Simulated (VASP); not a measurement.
Level of theory: PBEsol GGA, VASP's PBE PAW potentials (set 64) (plane waves; VASP 6.6.1).

VASP input:

POSCAR:
```
Te
1
    2.1643132869    -3.7487003016     0.0000000000
    2.1643132869     3.7487003016    -0.0000000000
   -0.0000000000    -0.0000000000     5.9665423537
Te
3
Direct
  1.0000000000   0.2809070119   0.6666670000
  0.7190929881   0.7190929881   0.0000000000
  0.2809070119   1.0000000000   0.3333330000
```

**INCAR**
```
ALGO=Normal
EDIFF=1E-7
EDIFFG=-0.01
ENCUT=480
GGA=PS
IBRION=2
ISIF=3
ISMEAR=0
LASPH=.TRUE.
LCHARG=.FALSE.
LMAXMIX=4
LREAL=.FALSE.
LWAVE=.FALSE.
NELM=100
NSW=40
PREC=Accurate
PSTRESS=150
SIGMA=0.05
SYSTEM=Te
```

### KPOINTS
```
Automatic mesh
0
Gamma
6 6 4
0 0 0
```

POTCAR, in this order: Te (PBE.64 set). Program: vasp_std.

What VASP printed:

### OUTCAR
```
 ion  position               nearest neighbor table
   1  0.000  0.281  0.667-   2 2.90   3 2.90   2 3.37   2 3.37   3 3.37   3 3.37
   2  0.719  0.719  0.000-   3 2.90   1 2.90   1 3.37   3 3.37   3 3.37   1 3.37
   3  0.281  0.000  0.333-   2 2.90   1 2.90   2 3.37   2 3.37   1 3.37   1 3.37
  LATTYP: Found a hexagonal cell.
 ALAT       =     4.3286263358
 C/A-ratio  =     1.3783916399
 Subroutine PRICEL returns:
 Original cell was already a primitive cell.
 Subroutine GETGRP returns: Found  6 space group operations
The static configuration has the point symmetry C_2 .
 The point group associated with its full space group is D_3 .
The dynamic configuration has the point symmetry C_2 .
 Subroutine INISYM returns: Found  6 space group operations
 Subroutine IBZKPT returns following result:
 Found     24 irreducible k-points:

 Following reciprocal coordinates:
            Coordinates               Weight
  0.000000  0.000000  0.000000      1.000000
  0.166667  0.000000  0.000000      6.000000
  0.333333 -0.000000  0.000000      6.000000
  0.500000  0.000000  0.000000      3.000000
  0.166667  0.166667  0.000000      6.000000
  0.333333  0.166667  0.000000     12.000000
  0.333333  0.333333  0.000000      2.000000
  0.000000  0.000000  0.250000      2.000000
  0.166667  0.000000  0.250000      6.000000
  0.000000  0.166667  0.250000      6.000000
  0.333333 -0.000000  0.250000      6.000000
 -0.000000  0.333333  0.250000      6.000000
  0.500000  0.000000  0.250000      6.000000
  0.166667  0.166667  0.250000     12.000000
  0.333333  0.166667  0.250000     12.000000
 -0.166667  0.500000  0.250000     12.000000
  0.333333  0.333333  0.250000      4.000000
  0.000000  0.000000  0.500000      1.000000
  0.166667  0.000000  0.500000      6.000000
  0.333333 -0.000000  0.500000      6.000000
  0.500000  0.000000  0.500000      3.000000
  0.166667  0.166667  0.500000      6.000000
  0.333333  0.166667  0.500000     12.000000
  0.333333  0.333333  0.500000      2.000000
   k-points           NKPTS =     24   k-points in BZ     NKDIM =     24   number of bands    NBANDS=     13
   number of dos      NEDOS =    301   number of ions     NIONS =      3
   total plane-waves  NPLWV =  49152
   dimension x,y,z NGX =    32 NGY =   32 NGZ =   48
   dimension x,y,z NGXF=    64 NGYF=   64 NGZF=   96
   ions per type =               3
   PREC   = accura    normal or accurate (medium, high low for compatibility)
   ISTART =      0    job   : 0-new  1-cont  2-samecut
   ICHARG =      2    charge: 1-file 2-atom 10-const
   ISPIN  =      1    spin polarized calculation?
   LNONCOLLINEAR =      F non collinear calculations
   LSORBIT =      F    spin-orbit coupling
   INIWAV =      1    electr: 0-lowe 1-rand  2-diag
   ENCUT  =  480.0 eV  35.28 Ry    5.94 a.u.   7.73  7.73 10.66*2*pi/ulx,y,z
   NELM   =    100;   NELMIN=  2; NELMDL= -5     # of ELM steps
   EDIFF  = 0.1E-06   stopping-criterion for ELM
   LREAL  =      F    real-space projection
   NLSPLINE    = F    spline interpolate recip. space projectors
   LMAXMIX     =    4 max onsite mixed and CHGCAR
   VOSKOWN=      0    Vosko Wilk Nusair interpolation
   EDIFFG = -.1E-01   stopping-criterion for IOM
   NSW    =     40    number of steps for IOM
   NBLOCK =      1;   KBLOCK =     40    inner block; outer block
   IBRION =      2    ionic relax: 0-MD 1-quasi-New 2-CG
   NFREE  =      1    steps in history (QN), initial steepest desc. (CG)
   ISIF   =      3    stress and relaxation
   ISYM   =      2    0-nonsym 1-usesym 2-fastsym
   TEIN   =    0.0    initial temperature
   TEBEG  =    0.0;   TEEND  =   0.0 temperature during run
   SMASS  =  -3.00    Nose mass-parameter (am)
   PSTRESS=  150.0 pullay stress
   NELECT =      18.0000    total number of electrons
...
```

OSZICAR:
```
...
DAV:  14    -0.966470806902E+01    0.27862E-05   -0.38600E-06   679   0.104E-02    0.441E-02
DAV:  15    -0.966470793404E+01    0.13498E-06   -0.21969E-07   427   0.271E-03    0.294E-02
DAV:  16    -0.966470800266E+01   -0.68615E-07   -0.12410E-07   342   0.199E-03
  16 F= -.28842284E+01 E0= -.28841089E+01  d E =-.995450E-01
       N       E                     dE             d eps       ncg     rms          rms(c)
DAV:   1    -0.967502990232E+01   -0.10322E-01   -0.21957E-02   649   0.865E-01    0.990E-02
DAV:   2    -0.967490914875E+01    0.12075E-03   -0.67846E-04   694   0.175E-01    0.644E-02
DAV:   3    -0.967482452021E+01    0.84629E-04   -0.11814E-04   694   0.625E-02    0.219E-02
DAV:   4    -0.967482079161E+01    0.37286E-05   -0.80667E-06   719   0.170E-02    0.328E-02
DAV:   5    -0.967482090396E+01   -0.11235E-06   -0.16966E-07   526   0.314E-03    0.261E-02
DAV:   6    -0.967482050795E+01    0.39600E-06   -0.14900E-06   654   0.693E-03    0.432E-03
DAV:   7    -0.967482055172E+01   -0.43771E-07   -0.79650E-08   352   0.205E-03
  17 F= -.28844953E+01 E0= -.28844432E+01  d E =-.998118E-01
       N       E                     dE             d eps       ncg     rms          rms(c)
DAV:   1    -0.953997847627E+01    0.13484E+00   -0.75553E-01   649   0.480E+00    0.766E-01
DAV:   2    -0.952688999367E+01    0.13088E-01   -0.23446E-02   659   0.106E+00    0.463E-01
DAV:   3    -0.952078412239E+01    0.61059E-02   -0.73863E-03   689   0.469E-01    0.274E-01
DAV:   4    -0.952006165797E+01    0.72246E-03   -0.12683E-03   684   0.190E-01    0.452E-01
DAV:   5    -0.952002024571E+01    0.41412E-04   -0.87626E-05   882   0.573E-02    0.547E-02
DAV:   6    -0.952002092144E+01   -0.67572E-06   -0.16852E-06   704   0.888E-03    0.203E-02
DAV:   7    -0.952002114546E+01   -0.22403E-06   -0.35690E-08   377   0.139E-03    0.826E-03
DAV:   8    -0.952002148427E+01   -0.33881E-06   -0.34791E-08   347   0.128E-03    0.512E-03
DAV:   9    -0.952002141177E+01    0.72496E-07   -0.59056E-09   342   0.621E-04
  18 F= -.28791262E+01 E0= -.28788177E+01  d E =0.536908E-02
       N       E                     dE             d eps       ncg     rms          rms(c)
DAV:   1    -0.963565998416E+01   -0.11564E+00   -0.33143E-01   644   0.315E+00    0.507E-01
DAV:   2    -0.962984789052E+01    0.58121E-02   -0.10542E-02   659   0.712E-01    0.335E-01
DAV:   3    -0.962732236942E+01    0.25255E-02   -0.24752E-03   689   0.275E-01    0.143E-01
DAV:   4    -0.962674009654E+01    0.58227E-03   -0.10447E-03   679   0.168E-01    0.302E-01
DAV:   5    -0.962673105739E+01    0.90392E-05   -0.50126E-05   774   0.454E-02    0.984E-03
DAV:   6    -0.962673123733E+01   -0.17994E-06   -0.81188E-07   719   0.676E-03    0.101E-02
DAV:   7    -0.962673131200E+01   -0.74668E-07   -0.27468E-08   367   0.108E-03
  19 F= -.28862470E+01 E0= -.28861511E+01  d E =-.175172E-02
       N       E                     dE             d eps       ncg     rms          rms(c)
DAV:   1    -0.965164161027E+01   -0.24910E-01   -0.21074E-01   674   0.282E+00    0.397E-01
DAV:   2    -0.965214760111E+01   -0.50599E-03   -0.81733E-03   704   0.619E-01    0.101E-01
DAV:   3    -0.965203234876E+01    0.11525E-03   -0.11016E-04   714   0.808E-02    0.557E-02
DAV:   4    -0.965197279051E+01    0.59558E-04   -0.86802E-05   674   0.529E-02    0.521E-02
DAV:   5    -0.965197326805E+01   -0.47754E-06   -0.39963E-06   714   0.135E-02    0.363E-02
DAV:   6    -0.965197354148E+01   -0.27343E-06   -0.23958E-07   614   0.330E-03    0.732E-03
DAV:   7    -0.965197370227E+01   -0.16078E-06   -0.69497E-08   347   0.167E-03    0.128E-03
DAV:   8    -0.965197373574E+01   -0.33472E-07   -0.50212E-09   342   0.588E-04
  20 F= -.28883893E+01 E0= -.28883100E+01  d E =-.214232E-02
       N       E                     dE             d eps       ncg     rms          rms(c)
DAV:   1    -0.965082600328E+01    0.11477E-02   -0.52583E-04   674   0.141E-01    0.193E-02
DAV:   2    -0.965082739316E+01   -0.13899E-05   -0.20209E-05   709   0.308E-02    0.491E-03
DAV:   3    -0.965082727392E+01    0.11924E-06   -0.27280E-07   724   0.401E-03    0.269E-03
DAV:   4    -0.965082734164E+01   -0.67721E-07   -0.19507E-07   362   0.261E-03
  21 F= -.28883950E+01 E0= -.28883154E+01  d E =-.214793E-02
       N       E                     dE             d eps       ncg     rms          rms(c)
DAV:   1    -0.964303722727E+01    0.77900E-02   -0.52793E-02   692   0.141E+00    0.107E-01
DAV:   2    -0.964318481875E+01   -0.14759E-03   -0.19474E-03   704   0.302E-01    0.434E-02
DAV:   3    -0.964316940612E+01    0.15413E-04   -0.21891E-05   729   0.372E-02    0.278E-02
DAV:   4    -0.964316289134E+01    0.65148E-05   -0.15174E-05   669   0.217E-02    0.256E-02
DAV:   5    -0.964316275662E+01    0.13472E-06   -0.62668E-07   699   0.551E-03    0.135E-02
DAV:   6    -0.964316264995E+01    0.10668E-06   -0.33522E-08   352   0.139E-03    0.366E-03
DAV:   7    -0.964316263768E+01    0.12270E-07   -0.13091E-08   332   0.809E-04
  22 F= -.28898843E+01 E0= -.28898186E+01  d E =-.148939E-02
       N       E                     dE             d eps       ncg     rms          rms(c)
DAV:   1    -0.963293751679E+01    0.10225E-01   -0.72578E-02   682   0.166E+00    0.127E-01
DAV:   2    -0.963314257903E+01   -0.20506E-03   -0.26921E-03   724   0.355E-01    0.518E-02
DAV:   3    -0.963312129704E+01    0.21282E-04   -0.30069E-05   729   0.437E-02    0.329E-02
DAV:   4    -0.963311217689E+01    0.91201E-05   -0.20632E-05   669   0.253E-02    0.300E-02
DAV:   5    -0.963311201629E+01    0.16060E-06   -0.85591E-07   709   0.647E-03    0.158E-02
DAV:   6    -0.963311190128E+01    0.11501E-06   -0.46995E-08   362   0.164E-03    0.437E-03
DAV:   7    -0.963311188181E+01    0.19471E-07   -0.18680E-08   337   0.963E-04
  23 F= -.28905565E+01 E0= -.28904961E+01  d E =-.216158E-02
       N       E                     dE             d eps       ncg     rms          rms(c)
DAV:   1    -0.963244261603E+01    0.66929E-03   -0.28417E-04   687   0.104E-01    0.872E-03
DAV:   2    -0.963244347087E+01   -0.85484E-06   -0.10613E-05   719   0.223E-02    0.348E-03
DAV:   3    -0.963244347431E+01   -0.34390E-08   -0.11131E-07   510   0.276E-03
  24 F= -.28905590E+01 E0= -.28904988E+01  d E =-.216401E-02
       N       E                     dE             d eps       ncg     rms          rms(c)
DAV:   1    -0.964709187767E+01   -0.14648E-01   -0.66914E-03   649   0.446E-01    0.730E-02
DAV:   2    -0.964697072289E+01    0.12115E-03   -0.20854E-04   664   0.998E-02    0.479E-02
DAV:   3    -0.964691707938E+01    0.53644E-04   -0.53428E-05   684   0.402E-02    0.204E-02
DAV:   4    -0.964690543938E+01    0.11640E-04   -0.19001E-05   689   0.227E-02    0.418E-02
DAV:   5    -0.964690543756E+01    0.18181E-08   -0.10278E-06   823   0.636E-03    0.599E-04
DAV:   6    -0.964690545236E+01   -0.14802E-07   -0.15272E-08   347   0.908E-04
  25 F= -.28907245E+01 E0= -.28906772E+01  d E =-.165497E-03
       N       E                     dE             d eps       ncg     rms          rms(c)
DAV:   1    -0.964718797788E+01   -0.28254E-03   -0.25474E-06   649   0.874E-03    0.168E-03
DAV:   2    -0.964718791881E+01    0.59070E-07   -0.71965E-08   367   0.192E-03
  26 F= -.28907246E+01 E0= -.28906776E+01  d E =-.165602E-03
       N       E                     dE             d eps       ncg     rms          rms(c)
DAV:   1    -0.964558244469E+01    0.16055E-02   -0.29326E-04   649   0.995E-02    0.384E-02
DAV:   2    -0.964558146306E+01    0.98163E-06   -0.82902E-06   654   0.188E-02    0.701E-03
DAV:   3    -0.964558097446E+01    0.48860E-06   -0.35627E-07   699   0.418E-03    0.362E-03
DAV:   4    -0.964558092810E+01    0.46354E-07   -0.51263E-07   649   0.422E-03
  27 F= -.28907345E+01 E0= -.28906888E+01  d E =-.991365E-05
```

OUTCAR:
```
------------------------ aborting loop because EDIFF is reached ----------------------------------------
  FORCE on cell =-STRESS in cart. coord.  units (eV):
  Direction    XX          YY          ZZ          XY          YZ          ZX
  --------------------------------------------------------------------------------------
  Total        6.7600473      6.7600313      6.7638168     -0.0000000      0.0000000      0.0000000
  in kB      150.1154906    150.1151354    150.1991983     -0.0000000      0.0000000      0.0000000
  external PRESSURE =       0.1432748 kB  Pullay stress =     150.0000000 kB
  volume of cell :       72.15
      direct lattice vectors                 reciprocal lattice vectors
     1.775895648 -3.075937852 -0.000000000     0.281548074 -0.162552049  0.000000000
     1.775895648  3.075937852  0.000000000     0.281548074  0.162552049 -0.000000000
     0.000000000  0.000000000  6.604041739     0.000000000 -0.000000000  0.151422423
 POSITION                                       TOTAL-FORCE (eV/Angst)
 -----------------------------------------------------------------------------------
      0.59158      1.02464      4.40270         0.001822      0.003157     -0.000000
      2.36864      0.00000     -0.00000        -0.003645     -0.000000     -0.000000
      0.59158     -1.02464      2.20135         0.001822     -0.003157      0.000000
 -----------------------------------------------------------------------------------
    total drift:                               -0.000143     -0.000282      0.000028
  FREE ENERGIE OF THE ION-ELECTRON SYSTEM (eV)
  ---------------------------------------------------
  free  energy   TOTEN  =        -9.6455809281 eV

  energy  without entropy=       -9.6454896697  energy(sigma->0) =       -9.64553530
  enthalpy is  TOTEN    =        -2.8907344766 eV   P V=        6.7548464515

 reached required accuracy - stopping structural energy minimisation
```
(Selected blocks of OUTCAR.)

CONTCAR:
```
Te
   1.00000000000000
     1.7758956482131185   -3.0759378520561316   -0.0000000000000001
     1.7758956482131185    3.0759378520561316    0.0000000000000001
     0.0000000000000001    0.0000000000000003    6.6040417389915866
  Te
     3
Direct
     0.0000000013910197    0.3331149256542058    0.6666669999999968
     0.6668850729547745    0.6668850729547745    0.0000000000000000
     0.3331149256542058    0.0000000013910197    0.3333330000000032
```

Energy and stress use the plane-wave basis of the starting cell.

The run starts from trigonal Te (helical chains, two near neighbours per atom) and relaxes it under an external pressure of 15 GPa. The chains don't survive: the internal coordinate goes from 0.281 to 0.333, practically 1/3, where the lattice is rhombohedral and each atom has six equal nearest neighbours. Trigonal Te isn't the stable phase at this pressure, and other high-pressure phases weren't compared, so the end structure needn't be the stable one. Symmetry was kept, so distortions that lower it aren't found. The k-mesh is coarse (spacing up to 0.34 per Å, 2π included), so the numbers may not be converged in it.
